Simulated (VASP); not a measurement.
Consider the following.

```
CELL_PARAMETERS angstrom
      2.73780     0.00000     0.00000
      0.00000     2.73780     0.00000
      0.00000     0.00000    30.61165
ATOMIC_POSITIONS crystal
  Ir 0.00000 0.50000 0.28054
  Ir 0.50000 0.00000 0.34056
  Ir 0.00000 0.50000 0.40456
  Ir 0.50000 0.00000 0.46823
  Ir 0.00000 0.50000 0.53177
  Ir 0.50000 0.00000 0.59544
  Ir 0.00000 0.50000 0.65944
  Ir 0.50000 0.00000 0.71946
```

Method: PBE GGA, VASP's PBE PAW potentials (set 64) (plane waves; VASP 6.6.1). Settings: PREC = Normal, 400 eV cut-off, 10×10×1 Γ-centred mesh, first-order Methfessel-Paxton smearing of 0.10 eV, potentials Ir.

Unless said otherwise, spin-orbit coupling is left out, though it shifts the bands of the heavy elements here.

Q: Predict the energy per atom (σ→0), band gap (on the k-mesh) with the smallest direct gap where there is one.

A: 
```json
{
 "band gap (on the k-mesh)": "none (metal, semimetal or under 0.01 eV)",
 "energy per atom (σ→0)": "-8.518 eV/atom"
}
```

Total energies compare only between runs with the same potentials, cut-off and functional.

The cell is a thin slab with vacuum, built from Ir (fcc): (100) face.
